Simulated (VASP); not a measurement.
# ScCo2Si2 (I4/mmm) in VASP: single point with r2SCAN

Aim: the single point of ScCo2Si2 with r2SCAN.

Program: VASP 6.6.1. These are calculated values, not measurements. Logs are shortened: lines on timing, memory, paths and dates and some standing lists are left out, and cuts for length are marked.

### Step 1. The cell of the first run

The structure is tetragonal, space group I4/mmm (No. 139). Conventional cell: a = 3.841 Å, b = 3.841 Å, c = 9.635 Å, α = 90.00°, β = 90.00°, γ = 90.00°. Sc (site symmetry 4/mmm) has 10 Si at 2.95 to 3.66 Å and 8 Co at 3.08 Å and 4 Sc at 3.84 Å within 3.9 Å. Si (site symmetry 4mm) has 4 Co at 2.29 Å and 1 Si at 2.31 Å and 4 Sc at 2.95 Å within 3.0 Å. Co (site symmetry -4m2) has 4 Si at 2.29 Å and 4 Co at 2.72 Å and 4 Sc at 3.08 Å within 3.1 Å.

### Step 2. Single point, r2SCAN

POSCAR reads:

```
ScCo2Si2
1.0
    0.0000000000      3.8406940000      0.0000000000
    3.8406940000      0.0000000000      0.0000000000
    1.9203470000      1.9203470000     -4.8175960000
Sc Si Co
1 2 2
Direct
    0.0000000000      0.0000000000      0.0000000000
    0.3800000000      0.3800000000      0.2400000000
    0.6200000000      0.6200000000      0.7600000000
    0.7500000000      0.2500000000      0.5000000000
    0.2500000000      0.7500000000      0.5000000000
```

INCAR.step1 reads:

```
SYSTEM = ScCo2Si2
  PREC = Accurate
  ENCUT = 520
  ISMEAR = -5
  SIGMA = 0.1
  LREAL = .FALSE.
  LASPH = .TRUE.
  NELM = 100
  NBANDS = 26
  GGA = PE
  ALGO = Normal
  EDIFF = 1E-4
  LWAVE = .TRUE.
  LCHARG = .FALSE.
```

INCAR.step2 reads:

```
SYSTEM = ScCo2Si2
  PREC = Accurate
  ENCUT = 520
  EDIFF = 1E-7
  ISMEAR = -5
  SIGMA = 0.1
  LREAL = .FALSE.
  LASPH = .TRUE.
  NELM = 100
  ALGO = Normal
  ISIF = 2
  LWAVE = .FALSE.
  LCHARG = .FALSE.
  METAGGA = R2SCAN
  LMIXTAU = .TRUE.
  NBANDS = 26
  ISTART = 1
```

KPOINTS reads:

```
regular mesh
0
G
  8 8 8
  0 0 0
```

Potentials or basis: VASP PAW PBE potentials, release 64 (Sc_sv, Si, Co).

On the command line:

```sh
cat potpaw_PBE.64/Sc_sv/POTCAR potpaw_PBE.64/Si/POTCAR potpaw_PBE.64/Co/POTCAR > POTCAR
cp INCAR.step1 INCAR
mpirun -np 1 vasp_std > vasp.out
cp INCAR.step2 INCAR
mpirun -np 1 vasp_std > vasp.out
```

OUTCAR:

```text
SYSTEM = ScCo2Si2
   PREC = Accurate
   ENCUT = 520
   EDIFF = 1E-7
   ISMEAR = -5
   LREAL = .FALSE.
   LASPH = .TRUE.
   NELM = 100
   ISIF = 2
   METAGGA = R2SCAN
   ISTART = 1

 ion  position               nearest neighbor table
   1  0.000  0.000  0.000-   3 2.95   2 2.95   3 2.95   2 2.95   2 2.95   3 2.95   3 2.95   2 2.95
                             5 3.08   4 3.08   5 3.08   4 3.08   4 3.08   5 3.08   5 3.08   4 3.08
   2  0.380  0.380  0.240-   4 2.29   5 2.29   5 2.29   4 2.29   3 2.31   1 2.95   1 2.95   1 2.95
                             1 2.95
   3  0.620  0.620  0.760-   4 2.29   5 2.29   5 2.29   4 2.29   2 2.31   1 2.95   1 2.95   1 2.95
                             1 2.95
   4  0.750  0.250  0.500-   2 2.29   3 2.29   2 2.29   3 2.29   5 2.72   5 2.72   5 2.72   5 2.72
                             1 3.08   1 3.08   1 3.08   1 3.08
   5  0.250  0.750  0.500-   2 2.29   3 2.29   2 2.29   3 2.29   4 2.72   4 2.72   4 2.72   4 2.72
                             1 3.08   1 3.08   1 3.08   1 3.08

  LATTYP: Found a body centered tetragonal cell.
 ALAT       =     3.8406940000
 C/A-ratio  =     2.5087111861

  Lattice vectors:

 A1 = (  -1.9203470000,   1.9203470000,   4.8175960000)
 A2 = (   1.9203470000,  -1.9203470000,   4.8175960000)
 A3 = (   1.9203470000,   1.9203470000,  -4.8175960000)

Analysis of symmetry for initial positions (statically):
=====================================================================
 Subroutine PRICEL returns:
 Original cell was already a primitive cell.

 Routine SETGRP: Setting up the symmetry group for a
 body centered tetragonal supercell.

 Subroutine GETGRP returns: Found 16 space group operations
 (whereof 16 operations were pure point group operations)
 out of a pool of 16 trial point group operations.

The static configuration has the point symmetry D_4h.

Analysis of symmetry for dynamics (positions and initial velocities):
=====================================================================
 Subroutine PRICEL returns:
 Original cell was already a primitive cell.

 Routine SETGRP: Setting up the symmetry group for a
 body centered tetragonal supercell.

 Subroutine GETGRP returns: Found 16 space group operations
 (whereof 16 operations were pure point group operations)
 out of a pool of 16 trial point group operations.

The dynamic configuration has the point symmetry D_4h.

 Subroutine INISYM returns: Found 16 space group operations
 (whereof 16 operations are pure point group operations),
 and found     1 'primitive' translations

----------------------------------------------------------------------------------------

                                     Primitive cell

[... 104 lines left out ...]
   ISIF   =      2    stress and relaxation
   ISYM   =      2    0-nonsym 1-usesym 2-fastsym
   POTIM  = 0.5000    time-step for ionic-motion
   TEBEG  =    0.0;   TEEND  =   0.0 temperature during run
   PSTRESS=    0.0 pullay stress
   NELECT =      37.0000    total number of electrons
   NUPDOWN=      -1.0000    fix difference up-down
   EMIN   =  10.00;   EMAX   =-10.00  energy-range for DOS
   EFERMI =   0.00;   METHOD = LEGACY
   ISMEAR =    -5;   SIGMA  =   0.10  broadening in eV -4-tet -1-fermi 0-gaus
   EFERMI_NEDOS =   21; number of points for ismear=-14 and -15
   IALGO  =     38    algorithm
   IMIX   =      4    mixing-type and parameters
     AMIX     =   0.40;   BMIX     =  1.00
     AMIX_MAG =   1.60;   BMIX_MAG =  1.00
  volume/ion in A,a.u.               =      14.21        95.91
  Fermi-wavevector in a.u.,A,eV,Ry     =   1.317019  2.488806 23.599847  1.734540
  Thomas-Fermi vector in A             =   2.447090
   LORBIT       =      0    0 simple, 1 ext, 2 COOP (PROOUT), +10 PAW based schemes
   METAGGA = R2SCAN    functional components
   LHFCALC =     F    Hartree Fock is set to
   AEXX    =    0.0000 exact exchange contribution
   IVDW    =     0    specifies the selected vdW correction
   LEPSILON=     F    determine dielectric tensor
   LRPA    =     F    only Hartree local field effects (RPA)
 non-spin polarized calculation
 Fermi weights with tetrahedron method with Bloechl corrections
  energy-cutoff  :      520.00
  volume of cell :       71.06
 maximum number of plane-waves:      1934
 NGX is ok and might be reduce to    30
   NGX = 15   NGY = 15   NGZ = 21

 number of electron      37.0000004 magnetization

 Free energy of the ion-electron system (eV)
  ---------------------------------------------------
  ext. energy  EPLUGINS =         0.00000000
  ---------------------------------------------------
  free energy    TOTEN  =       -58.83972362 eV

  energy without entropy =      -58.83972362  energy(sigma->0) =      -58.83972362

 E-fermi :   8.1824     XC(G=0): -12.4610

 val. band max:        8.2752388060   @ k =  -0.3750   0.0000   0.2500
 cond. band min:       8.1321775590   @ k =   0.0000   0.0000   0.5000
 fundamental gap:     -0.1430612469
 Fermi energy:         8.1824109442

 k-point     1 :       0.0000    0.0000    0.0000
  band No.  band energies     occupation
      1     -43.6667      2.00000
      2     -21.3135      2.00000
      3     -21.3135      2.00000
      4     -21.2826      2.00000
      5      -3.5493      2.00000
      6       1.3871      2.00000
[... 685 lines left out ...]
     25      12.2657      0.00000
     26      13.3992      0.00000

 [... further k-points ...]

------------------------ aborting loop because EDIFF is reached ----------------------------------------

  FORCE on cell =-STRESS in cart. coord.  units (eV):
  Direction    XX          YY          ZZ          XY          YZ          ZX
  --------------------------------------------------------------------------------------
  -------------------------------------------------------------------------------------
  Total       -4.9132363     -4.9132363     -2.9777690      0.0000000      0.0000000      0.0000000
  in kB     -110.7716041   -110.7716041    -67.1354341      0.0000000      0.0000000      0.0000000
  external PRESSURE =     -96.2262141 kB  Pullay stress =       0.0000000 kB

 VOLUME and BASIS-vectors are now :
 -----------------------------------------------------------------------------
  energy-cutoff  :      520.00
  volume of cell :       71.06
      direct lattice vectors                 reciprocal lattice vectors
     0.000000000  3.840694000  0.000000000     0.000000000  0.260369610  0.103786204
     3.840694000  0.000000000  0.000000000     0.260369610  0.000000000  0.103786204
     1.920347000  1.920347000 -4.817596000     0.000000000  0.000000000 -0.207572407

 POSITION                                       TOTAL-FORCE (eV/Angst)
 -----------------------------------------------------------------------------------
      0.00000      0.00000      0.00000         0.000000      0.000000     -0.000000
      1.92035      1.92035     -1.15622         0.000000      0.000000     -1.420997
      3.84069      3.84069     -3.66137        -0.000000     -0.000000      1.420997
      1.92035      3.84069     -2.40880        -0.000000      0.000000     -0.000000
      3.84069      1.92035     -2.40880         0.000000     -0.000000      0.000000
 -----------------------------------------------------------------------------------
    total drift:                                0.000000     -0.000000     -0.000000

  FREE ENERGIE OF THE ION-ELECTRON SYSTEM (eV)
  ---------------------------------------------------
  free  energy   TOTEN  =       -58.8397236226 eV

  energy  without entropy=      -58.8397236226  energy(sigma->0) =      -58.83972362
```

OSZICAR.step1:

```text
N       E                     dE             d eps       ncg     rms          rms(c)
DAV:   1     0.284833442733E+03    0.28483E+03   -0.15652E+04  3068   0.153E+03
DAV:   2    -0.204371690257E+02   -0.30527E+03   -0.29727E+03  3068   0.427E+02
DAV:   3    -0.396286040146E+02   -0.19191E+02   -0.18684E+02  4434   0.122E+02
DAV:   4    -0.403205327369E+02   -0.69193E+00   -0.68709E+00  4624   0.214E+01
DAV:   5    -0.403451202863E+02   -0.24588E-01   -0.24572E-01  4684   0.398E+00    0.194E+01
DAV:   6    -0.452814903168E+02   -0.49364E+01   -0.76867E+01  3960   0.116E+02    0.280E+01
DAV:   7    -0.348658464480E+02    0.10416E+02   -0.39476E+01  4264   0.927E+01    0.578E+00
DAV:   8    -0.350967817118E+02   -0.23094E+00   -0.39750E+00  4608   0.123E+01    0.307E+00
DAV:   9    -0.350063652265E+02    0.90416E-01   -0.36000E-01  5016   0.643E+00    0.110E+00
DAV:  10    -0.350040169353E+02    0.23483E-02   -0.38459E-02  4374   0.200E+00    0.393E-01
DAV:  11    -0.350034014103E+02    0.61553E-03   -0.28993E-03  4948   0.504E-01    0.178E-01
DAV:  12    -0.350032952084E+02    0.10620E-03   -0.15184E-03  4282   0.486E-01    0.988E-02
DAV:  13    -0.350032421280E+02    0.53080E-04   -0.38159E-04  2836   0.266E-01
   1 F= -.35003242E+02 E0= -.35003242E+02  d E =0.000000E+00
```

It took 8.4 min on 1 thread of Intel Xeon Platinum 8259CL at 2.50GHz (Skylake/Cascade Lake), shared host; peak memory 0.27 GiB.

Results:

| Quantity | Value |
| --- | --- |
| Free energy | -58.8397 eV |
| Pressure | -9.6 GPa |
| Largest force | 1.421 eV/Å |
| Band gap on the k mesh | zero (an odd number of electrons rules out a gap without spin polarisation) |

Forces in eV/Å, atoms in the order of the input:
```
Sc   0.000  0.000  0.000
Si   0.000  0.000 -1.421
Si   0.000  0.000  1.421
Co   0.000  0.000  0.000
Co   0.000  0.000  0.000
```

Caveat: the cell stands under tension; the PAW data sets were made with another functional, which shifts forces and pressure a little; the run has no spin polarisation; tetrahedron occupations give inexact forces and stress in metals.
